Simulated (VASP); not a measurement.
Computed with PBEsol GGA, VASP's PBE PAW potentials (set 64) (plane waves; VASP). For the alloy's cell: Numerical set-up: 520 eV cut-off, 13×13×4 Γ-centred mesh, tetrahedra with Blöchl corrections, potentials Zr_sv C Ta_pv.

```json
[
 {"end member": "TaC (rock salt)", "E (eV/atom)": "-11.7604", "V (Å³/atom)": "10.97", "gap (eV)": "0.00"},
 {"end member": "ZrC (rock salt)", "E (eV/atom)": "-10.2863", "V (Å³/atom)": "12.75", "gap (eV)": "0.00"}
]
```

An ordered cell with a fraction 0.25 of the second end member relaxes to

Space group R-3m, hexagonal axes (No. 166); a = b = 3.174 Å, c = 31.223 Å, α = β = 90.00°, γ = 120.00°

```csv
atom,site,symmetry,x,y,z
Zr,3a,-3m,0.0000,0.0000,0.0000
C,6c,3m,0.0000,0.0000,0.3782
C,6c,3m,0.0000,0.0000,0.1259
Ta,6c,3m,0.0000,0.0000,0.2483
Ta,3b,-3m,0.0000,0.0000,0.5000
```
(The calculation used a cell of 8 atoms; values per cell refer to that cell.)

Unless said otherwise, spin-orbit coupling is left out, though it shifts the bands of the heavy elements here.

Estimate the mixing energy, the deviation from a linear volume and the gap.

Its energy is -11.4162 eV/atom, so the mixing energy is -24 meV/atom. The volume of 11.35 Å³/atom lies -0.5 % from the linear mean. The cell is without a gap at this level.
